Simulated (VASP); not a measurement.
Method: vdW-DF-cx, VASP's PBE PAW potentials (set 64) (plane waves; VASP 6.6.1).

Input for VASP

### POSCAR
```
Ge
1
   -0.0000000000     2.8404048443     2.8404048443
    2.8404048443     0.0000000000     2.8404048443
    2.8404048443     2.8404048443    -0.0000000000
Ge
2
Direct
  0.0000000000   0.0000000000   0.0000000000
  0.2500000000   0.2500000000   0.2500000000
```

**INCAR**
```
SYSTEM = Ge
PREC = Accurate
ENCUT = 520
EDIFF = 1E-7
NELM = 100
ALGO = Normal
LREAL = .FALSE.
LASPH = .TRUE.
ISMEAR = 0
SIGMA = 0.05
GGA = CX
LUSE_VDW = .TRUE.
AGGAC = 0.0
LMAXMIX = 4
LWAVE = .FALSE.
LCHARG = .FALSE.
LORBIT = 11
ICHARG = 11
```

**KPOINTS**
```
k-points along high-symmetry lines
15
Line-mode
Reciprocal
  0.000000   0.000000   0.000000 ! GAMMA
  0.500000   0.000000   0.500000 ! X

  0.500000   0.000000   0.500000 ! X
  0.625000   0.250000   0.625000 ! U

  0.375000   0.375000   0.750000 ! K
  0.000000   0.000000   0.000000 ! GAMMA

  0.000000   0.000000   0.000000 ! GAMMA
  0.500000   0.500000   0.500000 ! L

  0.500000   0.500000   0.500000 ! L
  0.500000   0.250000   0.750000 ! W

  0.500000   0.250000   0.750000 ! W
  0.500000   0.000000   0.500000 ! X
```

POTCAR, in this order: Ge_d (PBE.64 set). Program: vasp_std. Read from the step before: CHGCAR.

The run wrote:

### OUTCAR
```
 ion  position               nearest neighbor table
   1  0.000  0.000  0.000-   2 2.46   2 2.46   2 2.46   2 2.46
   2  0.250  0.250  0.250-   1 2.46   1 2.46   1 2.46   1 2.46
  LATTYP: Found a face centered cubic cell.
 ALAT       =     5.6808096886
 Subroutine PRICEL returns:
 Original cell was already a primitive cell.
 Subroutine GETGRP returns: Found 48 space group operations
The static configuration has the point symmetry T_d .
 The point group associated with its full space group is O_h .
The dynamic configuration has the point symmetry T_d .
 Subroutine INISYM returns: Found 48 space group operations
   k-points           NKPTS =     90   k-points in BZ     NKDIM =     90   number of bands    NBANDS=     18
   number of dos      NEDOS =    301   number of ions     NIONS =      2
   total plane-waves  NPLWV =  27000
   dimension x,y,z NGX =    30 NGY =   30 NGZ =   30
   dimension x,y,z NGXF=    60 NGYF=   60 NGZF=   60
   ions per type =               2
   PREC   = accura    normal or accurate (medium, high low for compatibility)
   ISTART =      0    job   : 0-new  1-cont  2-samecut
   ICHARG =     11    charge: 1-file 2-atom 10-const
   ISPIN  =      1    spin polarized calculation?
   LNONCOLLINEAR =      F non collinear calculations
   LSORBIT =      F    spin-orbit coupling
   INIWAV =      1    electr: 0-lowe 1-rand  2-diag
   ENCUT  =  520.0 eV  38.22 Ry    6.18 a.u.   7.47  7.47  7.47*2*pi/ulx,y,z
   NELM   =    100;   NELMIN=  2; NELMDL= -5     # of ELM steps
   EDIFF  = 0.1E-06   stopping-criterion for ELM
   LREAL  =      F    real-space projection
   NLSPLINE    = F    spline interpolate recip. space projectors
   LMAXMIX     =    4 max onsite mixed and CHGCAR
   VOSKOWN=      0    Vosko Wilk Nusair interpolation
   EDIFFG = 0.1E-05   stopping-criterion for IOM
   NSW    =      0    number of steps for IOM
   NBLOCK =      1;   KBLOCK =      1    inner block; outer block
   IBRION =     -1    ionic relax: 0-MD 1-quasi-New 2-CG
   NFREE  =      0    steps in history (QN), initial steepest desc. (CG)
   ISIF   =      2    stress and relaxation
   ISYM   =      2    0-nonsym 1-usesym 2-fastsym
   TEIN   =    0.0    initial temperature
   TEBEG  =    0.0;   TEEND  =   0.0 temperature during run
   SMASS  =  -3.00    Nose mass-parameter (am)
   PSTRESS=    0.0 pullay stress
   NELECT =      28.0000    total number of electrons
   EFERMI =   0.00;   METHOD = LEGACY
   ISMEAR =     0;   SIGMA  =   0.05  broadening in eV -4-tet -1-fermi 0-gaus
   IALGO  =     38    algorithm
   LDIAG  =      T    sub-space diagonalisation (order eigenvalues)
   IMIX   =      4    mixing-type and parameters
     AMIX     =   0.40;   BMIX     =  1.00
     AMIX_MAG =   1.60;   BMIX_MAG =  1.00
     AMIN     =   0.10
   GGA     = CX    functional components
   VOSKOWN =     0    Vosko Wilk Nusair interpolation
   LHFCALC =     F    Hartree Fock is set to
   LHFONE  =     F    Hartree Fock one center treatment
   AEXX    =    0.0000 exact exchange contribution
   LUSE_VDW   =     T    switch on vdW DFT
   IVDW    =     0    specifies the selected vdW correction
   LEPSILON=     F    determine dielectric tensor
   LRPA    =     F    only Hartree local field effects (RPA)
  energy-cutoff  :      520.00
  volume of cell :       45.83
      direct lattice vectors                 reciprocal lattice vectors
     0.000000000  2.840404844  2.840404844    -0.176031245  0.176031245  0.176031245
     2.840404844  0.000000000  2.840404844     0.176031245 -0.176031245  0.176031245
     2.840404844  2.840404844  0.000000000     0.176031245  0.176031245 -0.176031245
 k-point     1 :   0.0000 0.0000 0.0000  plane waves:    1243
 k-point     2 :   0.0357 0.0000 0.0357  plane waves:    1243
 k-point     3 :   0.0714 0.0000 0.0714  plane waves:    1243
 k-point     4 :   0.1071 0.0000 0.1071  plane waves:    1247
 k-point     5 :   0.1429 0.0000 0.1429  plane waves:    1251
 k-point     6 :   0.1786 0.0000 0.1786  plane waves:    1247
 k-point     7 :   0.2143 0.0000 0.2143  plane waves:    1251
 k-point     8 :   0.2500 0.0000 0.2500  plane waves:    1243
...
```

### OSZICAR
```
       N       E                     dE             d eps       ncg     rms          rms(c)
DAV:   1     0.168587105082E+03    0.16859E+03   -0.15489E+04  3280   0.422E+03
DAV:   2     0.198560754017E+02   -0.14873E+03   -0.14651E+03  3266   0.529E+02
DAV:   3    -0.135358519059E+00   -0.19991E+02   -0.19658E+02  3602   0.145E+02
DAV:   4    -0.774534975947E+00   -0.63918E+00   -0.63413E+00  3628   0.292E+01
DAV:   5    -0.786339860110E+00   -0.11805E-01   -0.11792E-01  3606   0.407E+00
DAV:   6    -0.786722741509E+00   -0.38288E-03   -0.38285E-03  3734   0.641E-01
DAV:   7    -0.786738925097E+00   -0.16184E-04   -0.16184E-04  4094   0.127E-01
DAV:   8    -0.786739308493E+00   -0.38340E-06   -0.38330E-06  3690   0.165E-02
DAV:   9    -0.786739330592E+00   -0.22099E-07   -0.21681E-07  2856   0.348E-03
   1 F= -.78673933E+00 E0= -.78528058E+00  d E =-.291749E-02
```

### OUTCAR
```
 val. band max:        4.7487656315   @ k =   0.0000   0.0000   0.0000

 cond. band min:       4.8571115563   @ k =   0.5000   0.5000   0.5000



 k-point     1 :       0.0000    0.0000    0.0000
  band No.  band energies     occupation
      1     -20.0654      2.00000
      2     -20.0654      2.00000
      3     -20.0654      2.00000
      4     -20.0297      2.00000
      5     -20.0297      2.00000
      6     -19.8259      2.00000
      7     -19.8259      2.00000
      8     -19.8259      2.00000
      9     -19.8133      2.00000
     10     -19.8133      2.00000
     11      -7.9457      2.00000
     12       4.6178      1.99998
     13       4.7488      1.40050
     14       4.7488      1.40050
     15       4.7488      1.40043
     16       7.2720      0.00000
     17       7.2720      0.00000
     18       7.2720      0.00000

 k-point     2 :       0.0357    0.0000    0.0357
  band No.  band energies     occupation
      1     -20.0665      2.00000
      2     -20.0659      2.00000
      3     -20.0659      2.00000
      4     -20.0290      2.00000
      5     -20.0274      2.00000
      6     -19.8310      2.00000
      7     -19.8251      2.00000
      8     -19.8251      2.00000
      9     -19.8140      2.00000
     10     -19.8097      2.00000
     11      -7.9251      2.00000
     12       3.9998      2.00000
     13       4.6472      1.99932
     14       4.6472      1.99932
     15       5.3597      0.00000
     16       7.2027      0.00000
     17       7.3996      0.00000
     18       7.3996      0.00000

 k-point     3 :       0.0714    0.0000    0.0714
  band No.  band energies     occupation
      1     -20.0689      2.00000
      2     -20.0673      2.00000
      3     -20.0673      2.00000
      4     -20.0269      2.00000
      5     -20.0211      2.00000
      6     -19.8410      2.00000
      7     -19.8230      2.00000
      8     -19.8230      2.00000
      9     -19.8159      2.00000
     10     -19.8044      2.00000
...
```

The density is held fixed in this step, so its total energy and stress have no physical meaning.

The compound is Ge in the diamond structure. It was relaxed first. The band edges printed in the log don't bound a true gap: 28 electrons fill 14 bands, but bands 13 to 15 meet at Γ (4.7488 eV), so the gap is zero. The single level that should be the conduction band's at Γ has fallen below them (band 12, 4.6178 eV). This is a failure of the functional at this geometry, as real Ge is a semiconductor.
